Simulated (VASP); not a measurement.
Level of theory: r2SCAN+rVV10, VASP's PBE PAW potentials (set 64) (plane waves; VASP).

Input for VASP

INCAR:
```
ALGO=Normal
BPARAM=11.95
CPARAM=0.0093
EDIFF=1E-6
EDIFFG=-0.02
ENCUT=520
IBRION=2
ISIF=3
ISMEAR=0
LASPH=.TRUE.
LCHARG=.FALSE.
LMIXTAU=.TRUE.
LREAL=.FALSE.
LUSE_VDW=.TRUE.
LWAVE=.FALSE.
METAGGA=R2SCAN
NELM=100
NSW=60
PREC=Accurate
SIGMA=0.05
SYSTEM=KMgF3
```

### KPOINTS
```
Automatic mesh
0
Gamma
5 5 5
0 0 0
```

POSCAR:
```
KMgF3
1.0
  3.9900000000   0.0000000000   0.0000000000
  0.0000000000   3.9900000000   0.0000000000
  0.0000000000   0.0000000000   3.9900000000
K Mg F
1 1 3
direct
  0.0000000000   0.0000000000   0.0000000000
  0.5000000000   0.5000000000   0.5000000000
  0.5000000000   0.0000000000   0.5000000000
  0.0000000000   0.5000000000   0.5000000000
  0.5000000000   0.5000000000   0.0000000000
```

POTCAR, in this order: K_sv Mg F (PBE.64 set). Program: vasp_std.

What VASP printed:

### OUTCAR
```
 ion  position               nearest neighbor table
   1  0.000  0.000  0.000-   3 2.82   4 2.82   5 2.82   3 2.82   4 2.82   4 2.82   5 2.82   4 2.82
                             3 2.82   5 2.82   3 2.82   5 2.82   2 3.46   2 3.46   2 3.46   2 3.46
   2  0.500  0.500  0.500-   3 2.00   4 2.00   5 2.00   5 2.00   3 2.00   4 2.00   1 3.46   1 3.46
                             1 3.46   1 3.46   1 3.46   1 3.46   1 3.46   1 3.46
   3  0.500  0.000  0.500-   2 2.00   2 2.00   1 2.82   1 2.82   1 2.82   1 2.82
   4  0.000  0.500  0.500-   2 2.00   2 2.00   1 2.82   1 2.82   1 2.82   1 2.82
   5  0.500  0.500  0.000-   2 2.00   2 2.00   1 2.82   1 2.82   1 2.82   1 2.82
  LATTYP: Found a simple cubic cell.
 ALAT       =     3.9900000000
 Subroutine PRICEL returns:
 Original cell was already a primitive cell.
 Subroutine GETGRP returns: Found 48 space group operations
The static configuration has the point symmetry O_h .
The dynamic configuration has the point symmetry O_h .
 Subroutine INISYM returns: Found 48 space group operations
 Subroutine IBZKPT returns following result:
 Found     10 irreducible k-points:

 Following reciprocal coordinates:
            Coordinates               Weight
  0.000000  0.000000  0.000000      1.000000
  0.200000  0.000000  0.000000      6.000000
  0.400000  0.000000  0.000000      6.000000
  0.200000  0.200000  0.000000     12.000000
...
```

OSZICAR:
```
       N       E                     dE             d eps       ncg     rms          rms(c)
DAV:   1     0.228478577328E+03    0.22848E+03   -0.18348E+04   400   0.160E+03
DAV:   2    -0.364093213523E+02   -0.26489E+03   -0.25851E+03   524   0.407E+02
DAV:   3    -0.470819302543E+02   -0.10673E+02   -0.10643E+02   484   0.785E+01
DAV:   4    -0.475655692753E+02   -0.48364E+00   -0.48176E+00   676   0.128E+01
DAV:   5    -0.475676937379E+02   -0.21245E-02   -0.21243E-02   476   0.880E-01    0.812E+00
DAV:   6    -0.382354142438E+02    0.93323E+01   -0.48138E+00   512   0.186E+01    0.272E+00
DAV:   7    -0.358622106438E+02    0.23732E+01   -0.13528E+00   512   0.130E+01    0.197E+00
DAV:   8    -0.402545737835E+02   -0.43924E+01   -0.98086E-01   500   0.103E+01    0.109E+00
DAV:   9    -0.354677820836E+02    0.47868E+01   -0.83481E-01   444   0.685E+00    0.110E+00
DAV:  10    -0.362574474136E+02   -0.78967E+00   -0.38782E-01   444   0.538E+00    0.213E-01
DAV:  11    -0.362447707852E+02    0.12677E-01   -0.54576E-03   608   0.557E-01    0.213E-01
DAV:  12    -0.362064223215E+02    0.38348E-01   -0.18208E-03   416   0.426E-01    0.230E-01
DAV:  13    -0.363027549067E+02   -0.96333E-01   -0.33945E-02   400   0.176E+00    0.190E-01
DAV:  14    -0.363048569761E+02   -0.21021E-02   -0.28763E-03   440   0.528E-01    0.195E-01
DAV:  15    -0.363050211712E+02   -0.16420E-03   -0.83241E-05   576   0.817E-02    0.213E-01
DAV:  16    -0.363048988468E+02    0.12232E-03   -0.43599E-05   444   0.669E-02    0.201E-01
DAV:  17    -0.363064518854E+02   -0.15530E-02   -0.47557E-04   420   0.252E-01    0.932E-02
DAV:  18    -0.363064769304E+02   -0.25045E-04   -0.40725E-05   476   0.698E-02    0.556E-02
DAV:  19    -0.363063868813E+02    0.90049E-04   -0.15700E-05   452   0.380E-02    0.366E-02
DAV:  20    -0.363064845012E+02   -0.97620E-04   -0.43936E-05   432   0.645E-02    0.621E-03
DAV:  21    -0.363064941995E+02   -0.96982E-05   -0.76323E-06   528   0.215E-02    0.786E-03
DAV:  22    -0.363064968616E+02   -0.26621E-05   -0.64316E-07   280   0.998E-03    0.338E-03
DAV:  23    -0.363064979288E+02   -0.10672E-05   -0.12030E-06   276   0.111E-02    0.115E-03
DAV:  24    -0.363064980153E+02   -0.86497E-07   -0.32283E-07   268   0.597E-03
   1 F= -.36306498E+02 E0= -.36306498E+02  d E =-.363065E+02
       N       E                     dE             d eps       ncg     rms          rms(c)
DAV:   1    -0.365085414815E+02   -0.20204E+00   -0.40067E+00   416   0.198E+01    0.339E+00
DAV:   2    -0.363285062419E+02    0.18004E+00   -0.70598E-01   424   0.694E+00    0.722E-01
DAV:   3    -0.363144227806E+02    0.14083E-01   -0.24910E-02   492   0.155E+00    0.302E-01
DAV:   4    -0.362990212928E+02    0.15401E-01   -0.15670E-02   548   0.147E+00    0.158E-01
DAV:   5    -0.363097803596E+02   -0.10759E-01   -0.96884E-03   408   0.134E+00    0.872E-02
DAV:   6    -0.363064140038E+02    0.33664E-02   -0.61656E-03   408   0.107E+00    0.402E-02
DAV:   7    -0.363181652889E+02   -0.11751E-01   -0.12279E-03   416   0.495E-01    0.147E-02
DAV:   8    -0.363182182622E+02   -0.52973E-04   -0.21613E-04   564   0.160E-01    0.124E-02
DAV:   9    -0.363184309040E+02   -0.21264E-03   -0.49770E-05   440   0.866E-02    0.409E-03
DAV:  10    -0.363184479199E+02   -0.17016E-04   -0.50379E-06   556   0.266E-02    0.244E-03
DAV:  11    -0.363184474664E+02    0.45344E-06   -0.70154E-07   292   0.780E-03
   2 F= -.36318447E+02 E0= -.36318447E+02  d E =-.119495E-01
```

File OUTCAR:
```
------------------------ aborting loop because EDIFF is reached ----------------------------------------
  FORCE on cell =-STRESS in cart. coord.  units (eV):
  Direction    XX          YY          ZZ          XY          YZ          ZX
  --------------------------------------------------------------------------------------
  Total       -0.0760523     -0.0760523     -0.0760523     -0.0000000     -0.0000000      0.0000000
  in kB       -1.9671461     -1.9671461     -1.9671461     -0.0000000     -0.0000000      0.0000000
  external PRESSURE =      -1.9671461 kB  Pullay stress =       0.0000000 kB
  volume of cell :       61.94
      direct lattice vectors                 reciprocal lattice vectors
     3.956659860 -0.000000000  0.000000000     0.252738430  0.000000000 -0.000000000
    -0.000000000  3.956659860 -0.000000000     0.000000000  0.252738430  0.000000000
     0.000000000 -0.000000000  3.956659860    -0.000000000  0.000000000  0.252738430
 POSITION                                       TOTAL-FORCE (eV/Angst)
 -----------------------------------------------------------------------------------
      0.00000      0.00000      0.00000         0.000000      0.000000      0.000000
      1.97833      1.97833      1.97833        -0.000000      0.000000      0.000000
      1.97833     -0.00000      1.97833         0.000000     -0.000000      0.000000
      0.00000      1.97833      1.97833        -0.000000     -0.000000      0.000000
      1.97833      1.97833     -0.00000         0.000000      0.000000      0.000000
 -----------------------------------------------------------------------------------
    total drift:                                0.000000      0.000000     -0.000000
  FREE ENERGIE OF THE ION-ELECTRON SYSTEM (eV)
  ---------------------------------------------------
  free  energy   TOTEN  =       -36.3184474664 eV

  energy  without entropy=      -36.3184474664  energy(sigma->0) =      -36.31844747

 reached required accuracy - stopping structural energy minimisation
```
(Selected blocks of OUTCAR.)

CONTCAR:
```
KMgF3
   1.00000000000000
     3.9566598595117477   -0.0000000000000000    0.0000000000000000
    -0.0000000000000000    3.9566598595117477   -0.0000000000000000
     0.0000000000000000   -0.0000000000000000    3.9566598595117477
  K               Mg              F
     1     1     3
Direct
     0.0000000000000000    0.0000000000000000    0.0000000000000000
     0.5000000000000000    0.5000000000000000    0.5000000000000000
     0.5000000000000000    0.0000000000000000    0.5000000000000000
     0.0000000000000000    0.5000000000000000    0.5000000000000000
     0.5000000000000000    0.5000000000000000    0.0000000000000000
```

Energy and stress use the plane-wave basis of the starting cell.

The compound is KMgF3 in the cubic perovskite structure. This run relaxes it. Symmetry was kept, so distortions that lower it aren't found. The start is a trial cell with a = 3.99 Å, not the result of an earlier relaxation.
